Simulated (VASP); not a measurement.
# C (a cell with a defect) in VASP: a series of runs, part 2 of 2

VASP 6.6.1.

## Step 3: Single point, HSE06, collinear spin

The input, POSCAR:

```
C
1.0
    7.1076060000      0.0000000000      0.0000000000
    0.0000000000      7.1076060000      0.0000000000
    0.0000000000      0.0000000000      7.1076060000
C
63
Direct
    0.0002424867     -0.0001291191     -0.0008289841
    0.0006311744      0.2501067129      0.2494096889
    0.2504754868      0.0002631696      0.2494101905
    0.2504793334      0.2501090389     -0.0004367594
    0.1254538172      0.1250847699      0.1243832936
    0.1260882407      0.3753784452      0.3746786652
    0.3757497027      0.1257149730      0.3746792120
    0.3757525808      0.3753814880      0.1250159632
    0.0002441902     -0.0001291846      0.4991811240
   -0.0001454291      0.2501100947      0.7489394952
    0.2504836068     -0.0005160348      0.7489398073
    0.2514314065      0.2510619228      0.5001799536
    0.1246032759      0.1242310112      0.6240213848
    0.1246013529      0.3750311562      0.8748192392
    0.3754040512      0.1242323763      0.8748171664
    0.3680875959      0.3677211639      0.6313274673
    0.0002435014      0.4998716672     -0.0008184316
   -0.0001458866      0.7496384005      0.2494126201
    0.2514379224      0.5008797150      0.2503660875
    0.2504765205      0.7496351651     -0.0012132654
    0.1246060079      0.6247133660      0.1235417690
    0.1246018376      0.8755120840      0.3743347282
    0.3681105325      0.6320077037      0.3670437985
    0.3753977329      0.8755114471      0.1235359771
    0.0002440641      0.4998716859      0.4991710383
    0.0006309653      0.7496342240      0.7489375762
    0.2514294792      0.4988692494      0.7479843066
    0.2514347236      0.7486811747      0.4981679992
    0.1260821884      0.6243660502      0.6236653103
    0.1254550319      0.8746588781      0.8739602556
    0.3757483141      0.6243670444      0.8733326460
    0.3757494350      0.8740311489      0.6236676631
    0.5002432901     -0.0001286872     -0.0008190963
    0.5012525212      0.2510633858      0.2503642625
    0.7500114802     -0.0005178730      0.2494126595
    0.7500045644      0.2501058716     -0.0012146040
    0.6250865360      0.1242305994      0.1235373662
    0.6323876321      0.3677264928      0.3670309662
    0.8758883574      0.1242321291      0.3743333071
    0.8758788999      0.3750296939      0.1235362340
    0.5002434365     -0.0001292474      0.4991707761
    0.4992376189      0.2510621651      0.7479813773
    0.7500035317      0.0002621144      0.7489385318
    0.7490520434      0.2510635318      0.4981693907
    0.6247335394      0.1257129147      0.6236634129
    0.6247364471      0.3753768898      0.8733309560
    0.8750301094      0.1250843876      0.8739601727
    0.8744013864      0.3753801844      0.6236649666
    0.5002424795      0.4998708984     -0.0008312820
    0.4992342812      0.7486806930      0.2503644565
    0.7490508726      0.4988653245      0.2503646234
    0.7500078168      0.7496354930     -0.0004364993
    0.6247345351      0.6243644736      0.1250144435
    0.6247365844      0.8740285813      0.3746792122
    0.8743997270      0.6243642736      0.3746802938
    0.8750311632      0.8746594601      0.1243841422
    0.5012482603      0.7486854958      0.7479877851
    0.7490553971      0.5008767235      0.7479851930
    0.7490522414      0.7486820162      0.5001821728
    0.6323936972      0.6320253026      0.6313319418
    0.6250846950      0.8755140770      0.8748181528
    0.8758870119      0.6247135100      0.8748189506
    0.8758790150      0.8755122769      0.6240185002
```

The input, INCAR.step1:

```
SYSTEM = C
PREC     = Accurate       ! precision mode
ENCUT    = 520            ! plane-wave cutoff, eV
EDIFF    = 1E-5           ! SCF threshold, eV
ISMEAR   = -1             ! smearing method
SIGMA    = 0.01           ! smearing width, eV
LREAL    = Auto         
LASPH    = .True.         ! aspherical terms in the spheres
NELM     = 150            ! most SCF steps
ALGO     = Normal         ! electronic algorithm
ISIF     = 2              ! what is computed and relaxed
LWAVE    = .True.         ! write WAVECAR
LCHARG   = .False.        ! write CHGCAR
ISPIN    = 2              ! spin polarisation
MAGMOM   = 0 0 0 0 0 0.01 0.01 0.01 0.01 0 0 -0.01 0.03 0.03 0.03 0.34 0.01 0 -0.01 0 0.03 0.03 0.34 0.03 0 0 -0.01 -0.01 0.01 0 0.01 0.01 0.01 -0.01 0 0 0.03 0.34 0.03 0.03 0 -0.01 0 -0.01 0.01 0.01 0 0.01 0 -0.01 -0.01 0 0.01 0.01 0.01 0 -0.01 -0.01 -0.01 0.34 0.03 0.03 0.03 ! initial moments
LORBIT   = 11             ! projections on sites
NUPDOWN  = 3.0            ! fixed moment
GGA      = PE             ! functional
NELECT   = 253.0        
NBANDS   = 167            ! bands
LUSENCCL = .False.
```

The input, INCAR.step2:

```
SYSTEM = C
PREC     = Accurate       ! precision mode
ENCUT    = 520            ! plane-wave cutoff, eV
EDIFF    = 1E-6           ! SCF threshold, eV
ISMEAR   = -1             ! smearing method
SIGMA    = 0.01           ! smearing width, eV
LREAL    = Auto         
LASPH    = .True.         ! aspherical terms in the spheres
NELM     = 150            ! most SCF steps
ALGO     = Normal         ! electronic algorithm
ISIF     = 2              ! what is computed and relaxed
LWAVE    = .False.        ! write WAVECAR
LCHARG   = .False.        ! write CHGCAR
ISPIN    = 2              ! spin polarisation
MAGMOM   = 0 0 0 0 0 0.01 0.01 0.01 0.01 0 0 -0.01 0.03 0.03 0.03 0.34 0.01 0 -0.01 0 0.03 0.03 0.34 0.03 0 0 -0.01 -0.01 0.01 0 0.01 0.01 0.01 -0.01 0 0 0.03 0.34 0.03 0.03 0 -0.01 0 -0.01 0.01 0.01 0 0.01 0 -0.01 -0.01 0 0.01 0.01 0.01 0 -0.01 -0.01 -0.01 0.34 0.03 0.03 0.03 ! initial moments
LORBIT   = 11             ! projections on sites
NUPDOWN  = 3.0            ! fixed moment
GGA      = PE             ! functional
LHFCALC  = .True.         ! exact exchange
HFSCREEN = 0.2079         ! screening, 1/A
PRECFOCK = Fast         
ISTART   = 1            
NELECT   = 253.0        
NBANDS   = 167            ! bands
LUSENCCL = .False.
```

The input, KPOINTS:

```
regular mesh
0
Gamma
  1 1 1
  0 0 0
```

Potentials or basis: VASP PAW PBE potentials, release 64 (C).

Launch:

```bash
$ cat potpaw_PBE.64/C/POTCAR > POTCAR
$ cp INCAR.step1 INCAR
$ mpirun -np 1 vasp_gam > vasp.out
$ cp INCAR.step2 INCAR
$ mpirun -np 1 vasp_gam > vasp.out
```

Run time: 15 min. Hardware: 1 × NVIDIA H100 80GB with 1 thread of AMD EPYC 7R13 (Zen 3), shared host; peak memory 1.4 GiB.

The run converged. Its results:

```
Free energy                                           : -642.1838 eV
Largest force                                         : 0.720 eV/Å
Net moment                                            : 3.00 μB per cell
Site moments                                          : C +0.00, -0.00, +0.01, -0.01, +0.03, +0.40 (each value once) μB
Valence electrons inside the program's atomic spheres : C 2.60, 2.61, 2.57 (each value once)
```

Forces in eV/Å, atoms in the order of the input:
```
C   -0.003  0.003  0.008
C   -0.003  0.007  0.003
C    0.009 -0.003  0.003
C    0.009  0.006  0.006
C    0.002  0.001  0.005
C   -0.035  0.001  0.001
C    0.001 -0.034  0.004
C    0.007  0.007 -0.039
C   -0.003  0.003  0.008
C    0.001  0.007 -0.009
C    0.009  0.003 -0.010
C    0.033  0.034 -0.045
C   -0.010 -0.011 -0.015
C   -0.004  0.009  0.004
C    0.013 -0.007  0.007
C   -0.411 -0.414  0.413
C   -0.003  0.003  0.008
C    0.003 -0.009  0.003
C    0.033 -0.047  0.034
C    0.011 -0.011  0.001
C   -0.011 -0.017 -0.010
C   -0.003  0.003  0.010
C   -0.415  0.415 -0.417
C    0.017  0.011 -0.010
C   -0.003  0.003  0.009
C   -0.003 -0.009 -0.010
C    0.034  0.044 -0.031
C    0.034 -0.034  0.044
C   -0.037 -0.006 -0.008
C    0.004 -0.004 -0.002
C    0.004 -0.004  0.031
C    0.006  0.037 -0.008
C   -0.003  0.003  0.008
C   -0.045  0.034  0.034
C   -0.007  0.003  0.003
C   -0.006  0.006  0.001
C   -0.019 -0.009 -0.010
C    0.416 -0.416 -0.414
C    0.006 -0.006  0.013
C    0.009  0.019 -0.010
C   -0.003  0.003  0.009
C    0.044  0.034 -0.032
C   -0.007 -0.001 -0.009
C   -0.033  0.033  0.043
C   -0.006 -0.038 -0.007
C   -0.003  0.003  0.033
C   -0.006  0.006  0.000
C    0.038  0.006 -0.007
C   -0.003  0.003  0.009
C    0.047 -0.033  0.034
C   -0.034  0.045  0.034
C   -0.006 -0.009  0.006
C   -0.007 -0.007 -0.039
C   -0.001  0.035  0.001
C    0.034 -0.001  0.004
C   -0.001 -0.002  0.005
C   -0.044 -0.034 -0.031
C   -0.034 -0.044 -0.032
C   -0.034 -0.033 -0.045
C    0.414  0.411  0.413
C   -0.009  0.004  0.004
C    0.007 -0.013  0.007
C    0.011  0.010 -0.015
```

Caveat: the k points lie up to 0.88 Å⁻¹ apart, too coarse for converged energies, forces and pressures; the cell carries a net charge on a neutralising background, which shifts energy and pressure; the moment is held away from its start; the PAW data sets were made with another functional, which shifts forces and pressure a little; the total moment is fixed, so each spin has its own Fermi level and the state may be an excited one.

## Step 4: Single point, HSE06, collinear spin

The input, POSCAR:

```
C
1.0
    7.1076060000      0.0000000000      0.0000000000
    0.0000000000      7.1076060000      0.0000000000
    0.0000000000      0.0000000000      7.1076060000
C
63
Direct
    0.0002430483     -0.0001282734     -0.0008252743
    0.0008471947      0.2501714813      0.2494749166
    0.2505424291      0.0004764144      0.2494751355
    0.2505429349      0.2501718690     -0.0002205385
    0.1256057443      0.1252347330      0.1245375795
    0.1259657783      0.3755827841      0.3748856780
    0.3759539439      0.1255943718      0.3748857846
    0.3759544081      0.3755832912      0.1248973212
    0.0002433193     -0.0001282713      0.4991764026
   -0.0003612761      0.2501722524      0.7488754820
    0.2505436472     -0.0007321244      0.7488757415
    0.2505641065      0.2501934271      0.5004871730
    0.1238938941      0.1235226903      0.6237089045
    0.1238935736      0.3753393218      0.8755251542
    0.3757108510      0.1235228357      0.8755248909
    0.3611415740      0.3607715699      0.6382760048
    0.0002432045      0.4998718654     -0.0008235286
   -0.0003609869      0.7495724324      0.2494755405
    0.2505655429      0.5011841818      0.2494971596
    0.2505426014      0.7495718932     -0.0014286276
    0.1238945543      0.6244045333      0.1228274370
    0.1238938593      0.8762210080      0.3746429518
    0.3611460428      0.6389695436      0.3600785096
    0.3757098635      0.8762209019      0.1228264717
    0.0002431583      0.4998719619      0.4991746282
    0.0008471599      0.7495718717      0.7488753697
    0.2505637852      0.4985604970      0.7488537473
    0.2505650098      0.7495501870      0.4978632400
    0.1259647696      0.6241612441      0.6234639780
    0.1256059468      0.8745089186      0.8738122408
    0.3759537125      0.6241613943      0.8734530341
    0.3759538838      0.8741500004      0.6234643701
    0.5002431745     -0.0001281884     -0.0008236394
    0.5015556784      0.2501936709      0.2494965049
    0.7499440979     -0.0007324308      0.2494754117
    0.7499427378      0.2501715486     -0.0014292161
    0.6247761739      0.1235226217      0.1228264982
    0.6393424432      0.3607724580      0.3600757248
    0.8765931670      0.1235227945      0.3746426494
    0.8765915086      0.3753390781      0.1228263095
    0.5002431055     -0.0001281418      0.4991745846
    0.4989308645      0.2501935640      0.7488531626
    0.7499425657      0.0004766040      0.7488753215
    0.7499213512      0.2501937917      0.4978630823
    0.6245315753      0.1255942164      0.6234634767
    0.6245320599      0.3755827099      0.8734525648
    0.8748800956      0.1252348676      0.8738120286
    0.8745207141      0.3755832590      0.6234637356
    0.5002429460      0.4998718307     -0.0008258103
    0.4989306979      0.7495501067      0.2494968877
    0.7499212526      0.4985598429      0.2494965651
    0.7499434873      0.7495720832     -0.0002204951
    0.6245319263      0.6241609813      0.1248970679
    0.6245322679      0.8741495724      0.3748857692
    0.8745206252      0.6241609325      0.3748859649
    0.8748804696      0.8745090156      0.1245377209
    0.5015549683      0.7495512576      0.7488543271
    0.7499219101      0.5011840729      0.7488537986
    0.7499214807      0.7495506777      0.5004875428
    0.6393434540      0.6389731228      0.6382767506
    0.6247758670      0.8762215451      0.8755249732
    0.8765929427      0.6244046229      0.8755251883
    0.8765915277      0.8762212451      0.6237084237
```

The input, INCAR.step1:

```
  PREC = Accurate
  ENCUT = 520
  EDIFF = 1E-5
  ISMEAR = -1
  SIGMA = 0.01
  LREAL = Auto
  LASPH = T
  NELM = 150
  ALGO = Normal
  ISIF = 2
  LWAVE = T
  LCHARG = F
  ISPIN = 2
  MAGMOM = 0 0 0 0 0 0.01 0.01 0.01 0.02 0 0 -0.01 0.03 0.03 0.03 0.32 0.02 0 -0.01 0 0.03 0.03 0.32 0.03 0 0 -0.01 -0.01 0.01 0 0.01 0.01 0.02 -0.01 0 0 0.03 0.32 0.03 0.03 0 -0.01 0 -0.01 0.01 0.01 0 0.01 0 -0.01 -0.01 0 0.01 0.01 0.01 0 -0.01 -0.01 -0.01 0.32 0.03 0.03 0.03
  LORBIT = 11
  NUPDOWN = 3.0
  NBANDS = 167
  GGA = PE
  NELECT = 253.0
  LUSENCCL = F
```

The input, INCAR.step2:

```
  PREC = Accurate
  ENCUT = 520
  EDIFF = 1E-6
  ISMEAR = -1
  SIGMA = 0.01
  LREAL = Auto
  LASPH = T
  NELM = 150
  ALGO = Normal
  ISIF = 2
  LWAVE = F
  LCHARG = F
  ISPIN = 2
  MAGMOM = 0 0 0 0 0 0.01 0.01 0.01 0.02 0 0 -0.01 0.03 0.03 0.03 0.32 0.02 0 -0.01 0 0.03 0.03 0.32 0.03 0 0 -0.01 -0.01 0.01 0 0.01 0.01 0.02 -0.01 0 0 0.03 0.32 0.03 0.03 0 -0.01 0 -0.01 0.01 0.01 0 0.01 0 -0.01 -0.01 0 0.01 0.01 0.01 0 -0.01 -0.01 -0.01 0.32 0.03 0.03 0.03
  LORBIT = 11
  NUPDOWN = 3.0
  GGA = PE
  LHFCALC = T
  HFSCREEN = 0.2079
  PRECFOCK = Fast
  NBANDS = 167
  ISTART = 1
  NELECT = 253.0
  LUSENCCL = F
```

The input, KPOINTS:

```
Automatic mesh
0
Gamma
  1 1 1
```

Launch:

```bash
$ cat potpaw_PBE.64/C/POTCAR > POTCAR
$ cp INCAR.step1 INCAR
$ mpirun -np 1 vasp_gam > vasp.out
$ cp INCAR.step2 INCAR
$ mpirun -np 1 vasp_gam > vasp.out
```

It took 14 min on 1 × NVIDIA H100 80GB with 1 thread of AMD EPYC 7R13 (Zen 3), shared host; peak memory 1.4 GiB.

The run converged. Its results:

* Free energy: -642.1193 eV
* Largest force: 1.074 eV/Å
* Net moment: 3.00 μB per cell
* Site moments: C +0.00, -0.00, +0.01, +0.02, -0.01, +0.03, +0.39 (each value once) μB
* Valence electrons inside the program's atomic spheres: C 2.59, 2.60, 2.63, 2.61 (each value once)

Forces in eV/Å, atoms in the order of the input:
```
C    0.000  0.000  0.000
C   -0.001 -0.005 -0.005
C   -0.005 -0.001 -0.005
C   -0.005 -0.005 -0.001
C   -0.008 -0.008 -0.008
C    0.049 -0.007 -0.007
C   -0.007  0.049 -0.007
C   -0.007 -0.007  0.049
C    0.000  0.000  0.000
C    0.001 -0.005  0.005
C   -0.005  0.001  0.005
C   -0.041 -0.041  0.018
C    0.003  0.003  0.010
C    0.003 -0.010 -0.003
C   -0.010  0.003 -0.003
C    0.620  0.620 -0.620
C    0.000  0.000  0.000
C    0.001  0.005 -0.005
C   -0.041  0.018 -0.041
C   -0.005  0.005  0.001
C    0.003  0.010  0.003
C    0.003 -0.003 -0.010
C    0.620 -0.620  0.620
C   -0.010 -0.003  0.003
C    0.000  0.000  0.000
C   -0.001  0.005  0.005
C   -0.041 -0.018  0.041
C   -0.041  0.041 -0.018
C    0.049  0.007  0.007
C   -0.008  0.008  0.008
C   -0.007  0.007 -0.049
C   -0.007 -0.049  0.007
C    0.000  0.000  0.000
C    0.018 -0.041 -0.041
C    0.005  0.001 -0.005
C    0.005 -0.005  0.001
C    0.010  0.003  0.003
C   -0.620  0.620  0.620
C   -0.003  0.003 -0.010
C   -0.003 -0.010  0.003
C    0.000  0.000  0.000
C   -0.018 -0.041  0.041
C    0.005 -0.001  0.005
C    0.041 -0.041 -0.018
C    0.007  0.049  0.007
C    0.007 -0.007 -0.049
C    0.008 -0.008  0.008
C   -0.049 -0.007  0.007
C    0.000  0.000  0.000
C   -0.018  0.041 -0.041
C    0.041 -0.018 -0.041
C    0.005  0.005 -0.001
C    0.007  0.007  0.049
C    0.007 -0.049 -0.007
C   -0.049  0.007 -0.007
C    0.008  0.008 -0.008
C    0.018  0.041  0.041
C    0.041  0.018  0.041
C    0.041  0.041  0.018
C   -0.620 -0.620 -0.620
C    0.010 -0.003 -0.003
C   -0.003  0.010 -0.003
C   -0.003 -0.003  0.010
```

Caveat: the k points lie up to 0.88 Å⁻¹ apart, too coarse for converged energies, forces and pressures; the cell carries a net charge on a neutralising background, which shifts energy and pressure; the moment is held away from its start; the PAW data sets were made with another functional, which shifts forces and pressure a little; the total moment is fixed, so each spin has its own Fermi level and the state may be an excited one.
